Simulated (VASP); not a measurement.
Method: HSE06 screened hybrid, VASP's PBE PAW potentials (set 64) (plane waves; VASP).

The input files of a VASP run:

### POSCAR
```
InZn35O36
1
    4.9323206973    -8.5430314063     0.0000000000
    4.9323206973     8.5430314063     0.0000000000
    0.0000000000     0.0000000000    10.5847754337
Zn O In
35 36 1
Direct
  0.2218460068   0.1103410664   0.2504158825
  0.1100856918   0.2199637110   0.0002222309
  0.2219786983   0.1105194904   0.7508351283
  0.1057246273   0.2153022333   0.5015736566
  0.2175876599   0.4421292824   0.2429600600
  0.1100294453   0.5567975284   0.0002209078
  0.2160832701   0.4414336992   0.7561676835
  0.1055041096   0.5569177665   0.5015477947
  0.2218948532   0.7781375303   0.2504182777
  0.1111683684   0.8888998299   0.0009413693
  0.2220024854   0.7781299295   0.7508714094
  0.1111207740   0.8887731334   0.5008586963
  0.5563050677   0.1114880188   0.2495882681
  0.4433739047   0.2200878378   0.0003697127
  0.5560096328   0.1113609760   0.7509041386
  0.4427695421   0.2155432001   0.5016235500
  0.5576298765   0.4422021439   0.2434081213
  0.4445235997   0.5556360243   0.0021507075
  0.5585878555   0.4414809500   0.7559888560
  0.5578120120   0.7821273563   0.2435276026
  0.4434049569   0.8899342537   0.0004638170
  0.5586872064   0.7838531032   0.7559537537
  0.4429573305   0.8938554501   0.5016362489
  0.8885047460   0.1114037760   0.2496234276
  0.7778096101   0.2222486934   0.0003217161
  0.8887821424   0.1113714146   0.7508630124
  0.7777143964   0.2221074610   0.5013349312
  0.8884644809   0.4437964690   0.2495835416
  0.7799079128   0.5566693652   0.0004155367
  0.8886840057   0.4441019361   0.7507892282
  0.7836519952   0.5569594313   0.5015955134
  0.8897155357   0.7781654029   0.2504196598
  0.7799570621   0.8899244963   0.0004360679
  0.8896320858   0.7781231357   0.7509698529
  0.7840865729   0.8934299465   0.5017407516
  0.2223145246   0.1114306438   0.4401299848
  0.1102404987   0.2203031986   0.1894983580
  0.2220160294   0.1105317853   0.9399226149
  0.1116377997   0.2227304319   0.6903137479
  0.2103677817   0.4384906081   0.4358548206
  0.1102417991   0.5566049699   0.1894879633
  0.2218398812   0.4442661187   0.9440071699
  0.1115626622   0.5556506503   0.6903104221
  0.2225017420   0.7774187221   0.4401219713
  0.1111538523   0.8888733424   0.1901486537
  0.2220915594   0.7781383013   0.9399601603
  0.1111712434   0.8888946489   0.6899363072
  0.5569112334   0.1117363445   0.4388300341
  0.4434166714   0.2204568731   0.1896369062
  0.5559541255   0.1112842271   0.9399163137
  0.4445197558   0.2226988749   0.6903656855
  0.5604451712   0.4388375784   0.4361535706
  0.4443099418   0.5555292251   0.1951888771
  0.5557713167   0.4442694509   0.9438605474
  0.4443086465   0.5555566575   0.6993087417
  0.5608828005   0.7884087475   0.4362946384
  0.4435487876   0.8895959995   0.1897497138
  0.5558517777   0.7782333370   0.9438154175
  0.4445477216   0.8885413600   0.6903896021
  0.8877881893   0.1113515683   0.4388607061
  0.7778178051   0.2222536889   0.1893510353
  0.8886984066   0.1112739662   0.9398628597
  0.7778240729   0.2222538471   0.6904436044
  0.8876025898   0.4428887890   0.4388212936
  0.7793816294   0.5565750832   0.1896810119
  0.8886592583   0.4440699431   0.9398100579
  0.7773356974   0.5556520350   0.6903622733
  0.8884579669   0.7774431684   0.4401151402
  0.7794936976   0.8895907409   0.1896959498
  0.8894851799   0.7780520299   0.9400588949
  0.7775120930   0.8885121946   0.6904733986
  0.4433105694   0.5549888062   0.4991724393
```

INCAR:
```
AEXX=0.25
SYSTEM=InZn35O36
LREAL=Auto   # projection in real space or not
GGA=PE   # PBE
NELM=50   # most electronic steps
LHFCALC=T
SIGMA=0.05
PREC=Normal
NELECT=637.0
NELMIN=4
MAGMOM=72*0.0139
HFSCREEN=0.2   # 1/Angstrom
ISPIN=2   # spin-polarised
PRECFOCK=Fast
EDIFF=1E-5
LWAVE=F
LCHARG=F
LMAXMIX=4   # l cut-off of mixed one-centre charges
ISMEAR=0   # Gaussian
LORBIT=10
ENCUT=400
LASPH=T   # aspherical one-centre terms
NUPDOWN=1
ISYM=0
ALGO=Normal
ISIF=0
```

**KPOINTS**
```
Automatic mesh
0
Gamma
1 1 1
0 0 0
```

POTCAR, in this order: Zn O In (PBE.64 set). Program: vasp_gam. Read from the step before: WAVECAR.

The resulting files:

OSZICAR:
```
       N       E                     dE             d eps       ncg     rms          rms(c)
DAV:   1    -0.412461952101E+03   -0.41246E+03   -0.23123E+01  1863   0.434E+01    0.102E+01
DAV:   2    -0.412300660360E+03    0.16129E+00   -0.11798E+01  1917   0.145E+01    0.391E+00
DAV:   3    -0.412359350902E+03   -0.58691E-01   -0.95330E-01  2055   0.423E+00    0.245E+00
DAV:   4    -0.412406787447E+03   -0.47437E-01   -0.16157E-01  1812   0.110E+00    0.138E+00
DAV:   5    -0.412403419359E+03    0.33681E-02   -0.15735E-02  2028   0.540E-01    0.822E-01
DAV:   6    -0.412400872957E+03    0.25464E-02   -0.43149E-03  2253   0.331E-01    0.480E-01
DAV:   7    -0.412400223625E+03    0.64933E-03   -0.35683E-03  1983   0.215E-01    0.280E-01
DAV:   8    -0.412399986771E+03    0.23685E-03   -0.11640E-03  1704   0.109E-01    0.165E-01
DAV:   9    -0.412399869207E+03    0.11756E-03   -0.16439E-04  2073   0.136E-01    0.939E-02
DAV:  10    -0.412399879202E+03   -0.99949E-05   -0.40005E-04  1704   0.566E-02    0.598E-02
DAV:  11    -0.412399880079E+03   -0.87710E-06   -0.64230E-05  1641   0.710E-02
   1 F= -.41239988E+03 E0= -.41239988E+03  d E =-.192140E-07  mag=     1.0000
```

### OUTCAR
```
------------------------ aborting loop because EDIFF is reached ----------------------------------------
  volume of cell :      892.02
      direct lattice vectors                 reciprocal lattice vectors
     4.932320697 -8.543031406  0.000000000     0.101372159 -0.058527234  0.000000000
     4.932320697  8.543031406  0.000000000     0.101372159  0.058527234  0.000000000
     0.000000000  0.000000000 10.584775434     0.000000000  0.000000000  0.094475316
  FREE ENERGIE OF THE ION-ELECTRON SYSTEM (eV)
  ---------------------------------------------------
  free  energy   TOTEN  =      -412.3998800786 eV

  energy  without entropy=     -412.3998800594  energy(sigma->0) =     -412.39988007

  exchange ACFDT corr.  =         0.00000000  see jH, gK, PRB 81, 115126

 total charge

# of ion       s       p       d       tot
------------------------------------------
    1        0.404   0.446   9.918  10.768
    2        0.406   0.449   9.917  10.772
    3        0.404   0.445   9.919  10.767
    4        0.407   0.450   9.922  10.779
    5        0.406   0.449   9.920  10.775
    6        0.406   0.449   9.916  10.771
    7        0.405   0.445   9.919  10.769
    8        0.407   0.450   9.921  10.777
    9        0.404   0.446   9.917  10.768
   10        0.405   0.448   9.916  10.769
   11        0.404   0.445   9.918  10.767
   12        0.404   0.444   9.919  10.766
   13        0.405   0.448   9.918  10.771
   14        0.406   0.449   9.916  10.771
   15        0.404   0.445   9.918  10.767
   16        0.407   0.450   9.921  10.778
   17        0.406   0.449   9.919  10.775
   18        0.401   0.437   9.914  10.752
   19        0.405   0.444   9.918  10.768
   20        0.406   0.449   9.920  10.775
   21        0.406   0.449   9.916  10.771
   22        0.405   0.445   9.919  10.768
   23        0.407   0.450   9.921  10.778
   24        0.405   0.449   9.919  10.773
   25        0.405   0.448   9.916  10.769
   26        0.404   0.445   9.919  10.768
   27        0.404   0.448   9.921  10.773
   28        0.405   0.448   9.918  10.772
   29        0.406   0.449   9.917  10.771
   30        0.404   0.445   9.918  10.767
   31        0.407   0.450   9.922  10.778
   32        0.404   0.446   9.918  10.768
   33        0.406   0.449   9.917  10.772
   34        0.404   0.445   9.919  10.768
   35        0.407   0.450   9.922  10.779
   36        1.571   3.490   0.000   5.061
   37        1.571   3.493   0.000   5.064
   38        1.572   3.487   0.000   5.059
   39        1.571   3.489   0.000   5.060
   40        1.578   3.475   0.000   5.053
   41        1.572   3.491   0.000   5.063
   42        1.572   3.488   0.000   5.060
   43        1.571   3.488   0.000   5.059
   44        1.571   3.490   0.000   5.061
   45        1.572   3.489   0.000   5.061
   46        1.572   3.487   0.000   5.059
   47        1.571   3.490   0.000   5.061
   48        1.571   3.500   0.000   5.070
   49        1.572   3.492   0.000   5.063
   50        1.572   3.487   0.000   5.059
   51        1.571   3.488   0.000   5.060
   52        1.578   3.475   0.000   5.053
   53        1.572   3.481   0.000   5.054
   54        1.572   3.487   0.000   5.059
   55        1.578   3.469   0.000   5.047
   56        1.578   3.475   0.000   5.053
   57        1.572   3.491   0.000   5.063
   58        1.572   3.488   0.000   5.060
   59        1.571   3.488   0.000   5.059
   60        1.570   3.501   0.000   5.071
   61        1.572   3.488   0.000   5.060
   62        1.572   3.489   0.000   5.061
   63        1.571   3.489   0.000   5.060
   64        1.570   3.500   0.000   5.070
   65        1.572   3.492   0.000   5.064
   66        1.572   3.487   0.000   5.060
   67        1.571   3.489   0.000   5.060
   68        1.571   3.490   0.000   5.061
   69        1.571   3.493   0.000   5.064
   70        1.572   3.487   0.000   5.059
   71        1.571   3.490   0.000   5.061
   72        1.021   1.472   0.538   3.031
--------------------------------------------------
tot         71.800 142.697 347.686 562.184

 magnetization (x)

# of ion       s       p       d       tot
------------------------------------------
    1       -0.002  -0.001   0.008   0.005
    2       -0.002  -0.001   0.009   0.005
    3       -0.001  -0.001   0.005   0.003
    4       -0.001  -0.000   0.002   0.001
    5       -0.002  -0.001   0.006   0.004
    6       -0.003  -0.001   0.010   0.006
    7       -0.001  -0.001   0.003   0.001
    8       -0.001  -0.000   0.003   0.002
    9       -0.002  -0.001   0.009   0.006
   10       -0.003  -0.002   0.010   0.006
   11       -0.001  -0.001   0.006   0.003
   12       -0.001  -0.001   0.003   0.002
   13       -0.002  -0.001   0.009   0.006
...
```
(Selected blocks of OUTCAR.)

The cell is charged, with a uniform compensating background. The supercell is sampled at Γ alone, which is coarse: total energies, pressure and levels can be off, energies of defects by several tenths of an eV.

The cell is a supercell with a defect, built from ZnO (wurtzite): In_Zn, charge +2. In on a Zn site has only one electron to give beyond the bonds, so the second is missing from the host's valence band: the unpaired spin is spread thinly over the oxygen atoms, with almost none on In. This is a donor plus a delocalised hole, not a localised +2 state of the defect. The cell's shape comes from a PBE relaxation.
